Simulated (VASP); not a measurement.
# AsRu (rocksalt type) (Fm-3m) in VASP: notebook

The runs below take AsRu (rocksalt type) through single point, relaxation of cell and atoms, with PBEsol.

Everything below comes from runs of VASP 6.6.1. Logs are shortened: lines on timing, memory, paths and dates and some standing lists are left out, and cuts for length are marked.

## Step 1: The cell of the first run

The structure is cubic, space group Fm-3m (No. 225). Conventional cell: a = 5.008 Å, b = 5.008 Å, c = 5.008 Å, α = 90.00°, β = 90.00°, γ = 90.00°. Within 3.3 Å of Ru (site symmetry m-3m) lie 6 As at 2.50 Å. Within 3.3 Å of As (site symmetry m-3m) lie 6 Ru at 2.50 Å.

## Step 2: Single point, PBEsol

The input, INCAR:

```
ALGO     = Normal         # electronic algorithm
EDIFF    = 1E-7           # SCF threshold, eV
ENCUT    = 520            # plane-wave cutoff, eV
GGA      = PS             # functional
ISIF     = 2              # what is computed and relaxed
ISMEAR   = -1             # smearing method
LASPH    = True           # aspherical terms in the spheres
LCHARG   = False          # write CHGCAR
LREAL    = False          # projectors in reciprocal space
LWAVE    = False          # write WAVECAR
NBANDS   = 16             # bands
NELM     = 80             # most SCF steps
PREC     = Accurate       # precision mode
SIGMA    = 0.1            # smearing width, eV
```

The input, KPOINTS:

```
k-points
0
Gamma
  14 14 14
```

The input, POSCAR:

```
AsRu
1.0
    0.0000000000      2.5042060699      2.5042060699
    2.5042060699      0.0000000000      2.5042060699
    2.5042060699      2.5042060699      0.0000000000
Ru As
1 1
Direct
    0.0000000000      0.0000000000      0.0000000000
    0.5000000000      0.5000000000      0.5000000000
```

Potentials or basis: VASP PAW PBE potentials, release 64 (Ru_pv, As).

Run with:

```
$ cat potpaw_PBE.64/Ru_pv/POTCAR potpaw_PBE.64/As/POTCAR > POTCAR
$ mpirun -np 1 vasp_std > vasp.out
```

OUTCAR:

```text
EDIFF = 1E-7
   ENCUT = 520
   GGA = PS
   ISIF = 2
   ISMEAR = -1
   LASPH = True
   LREAL = False
   NELM = 80
   PREC = Accurate

 ion  position               nearest neighbor table
   1  0.000  0.000  0.000-   2 2.50   2 2.50   2 2.50   2 2.50   2 2.50   2 2.50
   2  0.500  0.500  0.500-   1 2.50   1 2.50   1 2.50   1 2.50   1 2.50   1 2.50

  LATTYP: Found a face centered cubic cell.
 ALAT       =     5.0084121398

  Lattice vectors:

 A1 = (   0.0000000000,   2.5042060699,   2.5042060699)
 A2 = (   2.5042060699,   0.0000000000,   2.5042060699)
 A3 = (   2.5042060699,   2.5042060699,   0.0000000000)

Analysis of symmetry for initial positions (statically):
=====================================================================
 Subroutine PRICEL returns:
 Original cell was already a primitive cell.

 Routine SETGRP: Setting up the symmetry group for a
 face centered cubic supercell.

 Subroutine GETGRP returns: Found 48 space group operations
 (whereof 48 operations were pure point group operations)
 out of a pool of 48 trial point group operations.

The static configuration has the point symmetry O_h .

Analysis of symmetry for dynamics (positions and initial velocities):
=====================================================================
 Subroutine PRICEL returns:
 Original cell was already a primitive cell.

 Routine SETGRP: Setting up the symmetry group for a
 face centered cubic supercell.

 Subroutine GETGRP returns: Found 48 space group operations
 (whereof 48 operations were pure point group operations)
 out of a pool of 48 trial point group operations.

The dynamic configuration has the point symmetry O_h .

 Subroutine INISYM returns: Found 48 space group operations
 (whereof 48 operations are pure point group operations),
 and found     1 'primitive' translations

----------------------------------------------------------------------------------------

                                     Primitive cell

  volume of cell :      31.4080

  direct lattice vectors                    reciprocal lattice vectors
     0.000000000  2.504206070  2.504206070    -0.199664080  0.199664080  0.199664080
     2.504206070  0.000000000  2.504206070     0.199664080 -0.199664080  0.199664080
     2.504206070  2.504206070  0.000000000     0.199664080  0.199664080 -0.199664080

  length of vectors
     3.541482187  3.541482187  3.541482187     0.345828330  0.345828330  0.345828330

  position of ions in fractional coordinates (direct lattice)
     0.000000000  0.000000000  0.000000000
     0.500000000  0.500000000  0.500000000

  ion indices of the primitive-cell ions
   primitive index   ion index
                 1           1
                 2           2

----------------------------------------------------------------------------------------

 KPOINTS: k-points

Automatic generation of k-mesh.
 Grid dimensions read from file:
 generate k-points for:   14   14   14

 Generating k-lattice:

  Cartesian coordinates                     Fractional coordinates (reciprocal lattice)
    -0.014261720  0.014261720  0.014261720     0.071428571  0.000000000  0.000000000
     0.014261720 -0.014261720  0.014261720     0.000000000  0.071428571  0.000000000
     0.014261720  0.014261720 -0.014261720     0.000000000  0.000000000  0.071428571

  Length of vectors
     0.024702024  0.024702024  0.024702024

  Shift w.r.t. Gamma in fractional coordinates (k-lattice)
     0.000000000  0.000000000  0.000000000

 Subroutine IBZKPT returns following result:
 ===========================================

 Found    104 irreducible k-points:

 Following reciprocal coordinates:
            Coordinates               Weight
  0.000000  0.000000  0.000000      1.000000
  0.071429  0.000000  0.000000      8.000000
  0.142857  0.000000  0.000000      8.000000
  0.214286  0.000000  0.000000      8.000000
  0.285714  0.000000  0.000000      8.000000
  0.357143  0.000000  0.000000      8.000000
[... 16 lines left out ...]
  0.214286  0.142857  0.000000     24.000000
  0.285714  0.142857  0.000000     24.000000
 [... further k-points ...]
   k-points           NKPTS =    104   k-points in BZ     NKDIM =    104   number of bands    NBANDS=     16
   number of dos      NEDOS =    301   number of ions     NIONS =      2
   total plane-waves  NPLWV =  21952
   dimension x,y,z NGX =    28 NGY =   28 NGZ =   28
   dimension x,y,z NGXF=    56 NGYF=   56 NGZF=   56
   ions per type =               1   1
   NGX,Y,Z   is equivalent  to a cutoff of  13.14, 13.14, 13.14 a.u.
   NGXF,Y,Z  is equivalent  to a cutoff of  26.29, 26.29, 26.29 a.u.
 SYSTEM =  unknown system
   PREC   = accura    normal or accurate (medium, high low for compatibility)
   ISTART =      0    job   : 0-new  1-cont  2-samecut
   ICHARG =      2    charge: 1-file 2-atom 10-const
   ISPIN  =      1    spin polarized calculation?
   LNONCOLLINEAR =      F non collinear calculations
   LSORBIT =      F    spin-orbit coupling
   LASPH  =      T    aspherical Exc in radial PAW
   ENCUT  =  520.0 eV  38.22 Ry    6.18 a.u.   6.58  6.58  6.58*2*pi/ulx,y,z
   NELM   =     80;   NELMIN=  2; NELMDL= -5     # of ELM steps
   EDIFF  = 0.1E-06   stopping-criterion for ELM
   LREAL  =      F    real-space projection
   EDIFFG = 0.1E-05   stopping-criterion for IOM
   NSW    =      0    number of steps for IOM
   IBRION =     -1    ionic relax: 0-MD 1-quasi-New 2-CG
   NFREE  =      0    steps in history (QN), initial steepest desc. (CG)
   ISIF   =      2    stress and relaxation
   ISYM   =      2    0-nonsym 1-usesym 2-fastsym
   POTIM  = 0.5000    time-step for ionic-motion
   TEBEG  =    0.0;   TEEND  =   0.0 temperature during run
   PSTRESS=    0.0 pullay stress
   NELECT =      19.0000    total number of electrons
   NUPDOWN=      -1.0000    fix difference up-down
   EMIN   =  10.00;   EMAX   =-10.00  energy-range for DOS
   EFERMI =   0.00;   METHOD = LEGACY
   ISMEAR =    -1;   SIGMA  =   0.10  broadening in eV -4-tet -1-fermi 0-gaus
   EFERMI_NEDOS =   21; number of points for ismear=-14 and -15
   IALGO  =     38    algorithm
   IMIX   =      4    mixing-type and parameters
     AMIX     =   0.40;   BMIX     =  1.00
     AMIX_MAG =   1.60;   BMIX_MAG =  1.00
  volume/ion in A,a.u.               =      15.70       105.98
  Fermi-wavevector in a.u.,A,eV,Ry     =   1.384563  2.616444 26.082558  1.917014
  Thomas-Fermi vector in A             =   2.509055
   LORBIT       =      0    0 simple, 1 ext, 2 COOP (PROOUT), +10 PAW based schemes
   GGA     = PS    functional components
   LHFCALC =     F    Hartree Fock is set to
   AEXX    =    0.0000 exact exchange contribution
   IVDW    =     0    specifies the selected vdW correction
   LEPSILON=     F    determine dielectric tensor
   LRPA    =     F    only Hartree local field effects (RPA)
 non-spin polarized calculation
  energy-cutoff  :      520.00
  volume of cell :       31.41
 maximum number of plane-waves:       877
   NGX = 13   NGY = 13   NGZ = 13

 number of electron      19.0000003 magnetization

 Free energy of the ion-electron system (eV)
  ---------------------------------------------------
  ext. energy  EPLUGINS =         0.00000000
  ---------------------------------------------------
  free energy    TOTEN  =       -14.63445575 eV

  energy without entropy =      -14.54141803  energy(sigma->0) =      -14.58793689

 E-fermi :   9.4300     XC(G=0): -12.4033

 val. band max:        9.4204490037   @ k =  -0.2857   0.4286   0.1429
 cond. band min:       9.4324629299   @ k =   0.4286   0.0000   0.0000
 fundamental gap:      0.0120139262
 Fermi energy:         9.4300429202

 k-point     1 :       0.0000    0.0000    0.0000
  band No.  band energies     occupation
      1     -32.9214      2.00000
      2     -32.9214      2.00000
      3     -32.9214      2.00000
      4      -4.5544      2.00000
      5       6.9603      2.00000
      6       6.9603      2.00000
[... 8 lines left out ...]
     15      21.2157      0.00000
     16      22.3557      0.00000

 k-point     2 :       0.0714    0.0000    0.0000
  band No.  band energies     occupation
      1     -32.9249      2.00000
      2     -32.9216      2.00000
      3     -32.9216      2.00000
      4      -4.4686      2.00000
      5       6.7804      2.00000
      6       6.8738      2.00000
[... 8 lines left out ...]
     15      21.2154      0.00000
     16      22.0706      0.00000

 k-point     3 :       0.1429    0.0000    0.0000
  band No.  band energies     occupation
      1     -32.9347      2.00000
      2     -32.9224      2.00000
      3     -32.9224      2.00000
      4      -4.2155      2.00000
      5       6.2168      2.00000
      6       6.3566      2.00000
[... 8 lines left out ...]
     15      21.2141      0.00000
     16      21.4758      0.00000

 k-point     4 :       0.2143    0.0000    0.0000
  band No.  band energies     occupation
      1     -32.9489      2.00000
      2     -32.9235      2.00000
      3     -32.9235      2.00000
      4      -3.8102      2.00000
      5       5.3151      2.00000
      6       5.7853      2.00000
[... 8 lines left out ...]
     15      20.3912      0.00000
     16      20.3912      0.00000

 k-point     5 :       0.2857    0.0000    0.0000
  band No.  band energies     occupation
      1     -32.9646      2.00000
      2     -32.9247      2.00000
      3     -32.9247      2.00000
      4      -3.2825      2.00000
      5       4.2542      2.00000
      6       5.2927      2.00000
[... 8 lines left out ...]
     15      19.2159      0.00000
     16      21.0488      0.00000

 k-point     6 :       0.3571    0.0000    0.0000
  band No.  band energies     occupation
      1     -32.9787      2.00000
      2     -32.9258      2.00000
      3     -32.9258      2.00000
      4      -2.6905      2.00000
      5       3.2231      2.00000
      6       4.9227      2.00000
[... 8 lines left out ...]
     15      18.1406      0.00000
     16      21.2120      0.00000
[... 267 lines left out ...]
 k-point    21 :      -0.0714    0.0714    0.0000
  band No.  band energies     occupation
      1     -32.9295      2.00000
      2     -32.9239      2.00000
      3     -32.9212      2.00000
      4      -4.3280      2.00000
      5       6.4923      2.00000
      6       6.4994      2.00000
[... 8 lines left out ...]
     15      21.2047      0.00000
     16      21.2857      0.00000

 k-point    22 :       0.1429    0.1429    0.0000
  band No.  band energies     occupation
      1     -32.9325      2.00000
      2     -32.9261      2.00000
      3     -32.9261      2.00000
      4      -4.1194      2.00000
      5       5.5309      2.00000
      6       6.6517      2.00000
[... 8 lines left out ...]
     15      20.7168      0.00000
     16      21.1600      0.00000

 k-point    23 :       0.2143    0.1429    0.0000
  band No.  band energies     occupation
      1     -32.9418      2.00000
      2     -32.9283      2.00000
      3     -32.9271      2.00000
      4      -3.8425      2.00000
      5       4.9586      2.00000
      6       6.2416      2.00000
[... 8 lines left out ...]
     15      19.2954      0.00000
     16      20.8230      0.00000

 k-point    24 :       0.2857    0.1429    0.0000
  band No.  band energies     occupation
      1     -32.9550      2.00000
      2     -32.9302      2.00000
      3     -32.9281      2.00000
      4      -3.4378      2.00000
      5       4.3696      2.00000
      6       5.6525      2.00000
[... 8 lines left out ...]
     15      19.9550      0.00000
     16      20.3625      0.00000

 [... further k-points ...]
[... 5 lines left out ...]
  --------------------------------------------------------------------------------------
  -------------------------------------------------------------------------------------
  Total        0.0704834      0.0704834      0.0704834     -0.0000000      0.0000000      0.0000000
  in kB        3.5954819      3.5954819      3.5954819     -0.0000000      0.0000000      0.0000000
  external PRESSURE =       3.5954819 kB  Pullay stress =       0.0000000 kB

 VOLUME and BASIS-vectors are now :
 -----------------------------------------------------------------------------
  energy-cutoff  :      520.00
  volume of cell :       31.41
      direct lattice vectors                 reciprocal lattice vectors
     0.000000000  2.504206070  2.504206070    -0.199664080  0.199664080  0.199664080
     2.504206070  0.000000000  2.504206070     0.199664080 -0.199664080  0.199664080
     2.504206070  2.504206070  0.000000000     0.199664080  0.199664080 -0.199664080

 POSITION                                       TOTAL-FORCE (eV/Angst)
 -----------------------------------------------------------------------------------
      0.00000      0.00000      0.00000         0.000000      0.000000      0.000000
      2.50421      2.50421      2.50421        -0.000000     -0.000000     -0.000000
 -----------------------------------------------------------------------------------
    total drift:                               -0.000000      0.000000      0.000000

  FREE ENERGIE OF THE ION-ELECTRON SYSTEM (eV)
  ---------------------------------------------------
  free  energy   TOTEN  =       -14.6344557542 eV

  energy  without entropy=      -14.5414180255  energy(sigma->0) =      -14.58793689
```

Wall time 41 s (1 thread of Intel Xeon Platinum 8488C (Sapphire Rapids), shared host); peak memory 0.19 GiB.

Results:

```yaml
Free_energy: -14.6345 eV
Pressure: 0.4 GPa
Band_gap_on_the_k_mesh: zero (an odd number of electrons rules out a gap without spin polarisation)
```

Levels at points of the mesh, in eV from the Fermi level:
```tsv
k point	band 5	band 6	band 7	band 8	band 9	band 10	band 11	band 12	band 13	band 14
(0.00, 0.00, 0.00)	-2.47	-2.47	-2.47	-2.22	-2.22	0.73	0.73	0.73	6.58	9.24
(0.50, 0.00, 0.00)	-7.35	-4.81	-4.81	-0.95	-0.95	0.08	4.28	6.00	6.00	7.44
(0.50, 0.50, 0.00)	-5.31	-3.87	-1.78	-1.78	-1.51	-0.46	-0.46	1.01	3.97	9.60
```

Caveat: the PAW data sets were made with another functional, which shifts forces and pressure a little.

[end of part 1 of 2]
